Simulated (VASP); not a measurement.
Input for VASP

### POSCAR
```
Ge
4.0368020
  0.0000000000   0.7071067642   0.7071067642
  0.7071067642   0.0000000000   0.7071067642
  0.7071067642   0.7071067642   0.0000000000
Ge
2
Direct
  0.5000000000   0.5000000000   0.5000000000
  0.7500000000   0.7500000000   0.7500000000
```

### KPOINTS
```
Automatic
0
gamma
 13 13 13
0 0 0
```

### INCAR
```
SYSTEM  =  Ge
PREC  =  Accurate; ENCUT  =  300; LREAL  =  .FALSE.
LASPH  =  .TRUE.
EDIFF  =  1E-6; NELM  =  100; ALGO  =  Normal
LMAXMIX  =  4
ISMEAR  =  -1; SIGMA  =  0.05
GGA  =  PE; GGA_COMPAT  =  .FALSE.
MAGMOM  =  6*0.0; LSORBIT  =  .TRUE.; LNONCOLLINEAR  =  .TRUE.
ISIF  =  2
LWAVE  =  .FALSE.; LCHARG  =  .FALSE.; LORBIT  =  11
```

POTCAR, in this order: Ge_d (PBE.64 set). Program: vasp_ncl.

Task: Write an equivalent input for Quantum ESPRESSO's pw.x.

Result: One equivalent input (not run):
```
&CONTROL
  calculation = 'scf'
  pseudo_dir = './pseudo'
  outdir = './out'
  tprnfor = .true.
  tstress = .true.
/
&SYSTEM
  ibrav = 0
  nat = 2
  ntyp = 1
  ecutwfc = 78
  occupations = 'smearing'
  smearing = 'fermi-dirac'
  degauss = 0.003675
  input_dft = 'pbe'
  noncolin = .true.
  lspinorb = .true.
/
&ELECTRONS
  conv_thr = 7.3e-08
  electron_maxstep = 100
/
ATOMIC_SPECIES
  Ge 72.630 Ge.upf
CELL_PARAMETERS angstrom
     0.0000000    2.8544500    2.8544500
     2.8544500    0.0000000    2.8544500
     2.8544500    2.8544500    0.0000000
ATOMIC_POSITIONS crystal
  Ge   0.5000000  0.5000000  0.5000000
  Ge   0.7500000  0.7500000  0.7500000
K_POINTS automatic
  13 13 13 0 0 0
```
The two are equivalent in intent, not identical: the potentials are each code's own (VASP's PAW set, PseudoDojo norm-conserving files, fully relativistic, in pw.x), so ENCUT and ecutwfc are chosen apart and not converted; conv_thr bounds pw.x's estimated SCF error, while EDIFF bounds the energy change between steps.

The structure comes from a computed database's Ge entry; how it stands against other phases isn't given here. The cell was not relaxed at this level. The run is one of a series of settings (GGA_COMPAT = .FALSE., LNONCOLLINEAR = .TRUE., LSORBIT = .TRUE., MAGMOM = 0.0 0.0 0.0 0.0 0.0 0.0, program vasp_ncl against the base run), some of them coarse on purpose.
